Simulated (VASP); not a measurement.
Output of a VASP run:

**OSZICAR**
```
       N       E                     dE             d eps       ncg     rms          rms(c)
DAV:   1     0.114847343056E+03    0.11485E+03   -0.86339E+03  3584   0.875E+02
DAV:   2    -0.663859110721E+01   -0.12149E+03   -0.11940E+03  4672   0.208E+02
DAV:   3    -0.128924609751E+02   -0.62539E+01   -0.62491E+01  5200   0.525E+01
DAV:   4    -0.130440783787E+02   -0.15162E+00   -0.15159E+00  6040   0.691E+00
DAV:   5    -0.130458052997E+02   -0.17269E-02   -0.17269E-02  5232   0.647E-01    0.132E+01
DAV:   6    -0.127409052122E+02    0.30490E+00   -0.79852E-01  4936   0.511E+00    0.856E+00
DAV:   7    -0.127524764794E+02   -0.11571E-01   -0.46420E-01  5672   0.413E+00    0.205E+00
DAV:   8    -0.127569077204E+02   -0.44312E-02   -0.65195E-02  4544   0.147E+00    0.315E-01
DAV:   9    -0.127583882944E+02   -0.14806E-02   -0.26809E-03  5192   0.314E-01    0.117E-01
DAV:  10    -0.127596779718E+02   -0.12897E-02   -0.10701E-03  4104   0.210E-01    0.301E-02
DAV:  11    -0.127597673478E+02   -0.89376E-04   -0.11300E-04  5608   0.600E-02    0.384E-02
DAV:  12    -0.127597783045E+02   -0.10957E-04   -0.13870E-05  4424   0.214E-02    0.133E-02
DAV:  13    -0.127597815898E+02   -0.32853E-05   -0.87233E-06  4896   0.160E-02    0.289E-03
DAV:  14    -0.127597815937E+02   -0.39456E-08   -0.27816E-07  3584   0.383E-03
   1 F= -.12759782E+02 E0= -.12759782E+02  d E =-.357646E-49
```

### OUTCAR
```
------------------------ aborting loop because EDIFF is reached ----------------------------------------
  FORCE on cell =-STRESS in cart. coord.  units (eV):
  Direction    XX          YY          ZZ          XY          YZ          ZX
  --------------------------------------------------------------------------------------
  Total        0.3211105      0.3421519      0.3428280     -0.1611357     -0.0559841     -0.1790864
  in kB        6.0010310      6.3942598      6.4068958     -3.0113637     -1.0462510     -3.3468320
  external PRESSURE =       6.2673955 kB  Pullay stress =       0.0000000 kB
  volume of cell :       85.73
      direct lattice vectors                 reciprocal lattice vectors
     0.000000000  3.499745000  3.499745000    -0.142867552  0.142867552  0.142867552
     3.499745000  0.000000000  3.499745000     0.142867552 -0.142867552  0.142867552
     3.499745000  3.499745000  0.000000000     0.142867552  0.142867552 -0.142867552
 POSITION                                       TOTAL-FORCE (eV/Angst)
 -----------------------------------------------------------------------------------
      0.05140      3.44812      3.49504        -0.220357      0.216931      0.036293
      5.20925      5.23945      5.23382         0.160506      0.039321      0.082966
      1.73884      1.81167      1.77037         0.059851     -0.256251     -0.119258
 -----------------------------------------------------------------------------------
    total drift:                               -0.000010      0.000043      0.000124
  FREE ENERGIE OF THE ION-ELECTRON SYSTEM (eV)
  ---------------------------------------------------
  free  energy   TOTEN  =       -12.7597815937 eV

  energy  without entropy=      -12.7597815937  energy(sigma->0) =      -12.75978159
```
(Selected blocks of OUTCAR.)

**POSCAR**
```
SrCl2
1
    0.0000000000     3.4997450000     3.4997450000
    3.4997450000     0.0000000000     3.4997450000
    3.4997450000     3.4997450000     0.0000000000
Sr Cl
1 2
Direct
 -0.0153910000   0.0140480000   0.0006390000
  0.7520580000   0.7434290000   0.7450370000
  0.2633330000   0.2425230000   0.2543240000
```

Task: Reconstruct the remaining input files.

Result: One answer among several that fit: the input of the run itself, PBE GGA, plane waves, VASP's PBE PAW potentials (set 64).

INCAR:
```
# general
SYSTEM =SrCl2
PREC   =Accurate
ENCUT  =300   # plane-wave cut-off (eV)
LREAL  =.FALSE.
LASPH  =.TRUE.   # aspherical one-centre terms

# electronic loop
EDIFF  =1E-6
NELM   =100
ALGO   =Normal
LMAXMIX=4   # l cut-off of mixed one-centre charges

# smearing
ISMEAR =0   # Gaussian
SIGMA  =0.01

# functional
GGA    =PE   # PBE

# ions
ISIF   =2

# output
LWAVE  =.FALSE.
LCHARG =.FALSE.
```

**KPOINTS**
```
Automatic mesh
0
Gamma
  6 6 6
0 0 0
```

POTCAR, in this order: Sr_sv Cl (PBE.64 set). Program: vasp_std.

At this cut-off the stress carries a Pulay error, which pulls relaxed volumes low.

The structure comes from a computed database's SrCl2 entry; how it stands against other phases isn't given here. The cell was not relaxed at this level, atoms are displaced from their ideal sites.
